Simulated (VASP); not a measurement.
Collinear spin orders of Co (space group Fm-3m), each at the geometry relaxed in the ferromagnetic state (one order's cell is shown).

```
Co
1.0
    0.00000     1.75427     1.75427
    1.75427     0.00000     1.75427
    1.75427     1.75427     0.00000
Co
1
Direct
  0.00000   0.00000   0.00000
```

Calculation: r2SCAN meta-GGA, VASP's PBE PAW potentials (set 64) (plane waves; VASP 6.6.1). Numerical set-up: 400 eV cut-off, 18×18×18 Γ-centred mesh, Gaussian smearing of 0.050 eV, potentials Co.

The cells have different k-meshes, which leaves a few meV/atom of noise. The run has a spin-polarised start.

Question: Which of these orders lies lowest, and by how much: ferromagnetic; moments alternating along a1 (doubled cell)?

Answer: The order «ferromagnetic» lies lowest, by 321.8 meV/atom.
```
order                                        energy over the lowest (meV/atom)  largest site moment (μB)
-------------------------------------------  ---------------------------------  ------------------------
ferromagnetic                                                              0.0                      1.87
moments alternating along a1 (doubled cell)                              321.8                      1.76
```

The structure comes from a computed database's Co entry (Fm-3m); how it stands against other phases isn't given here. It was relaxed first.
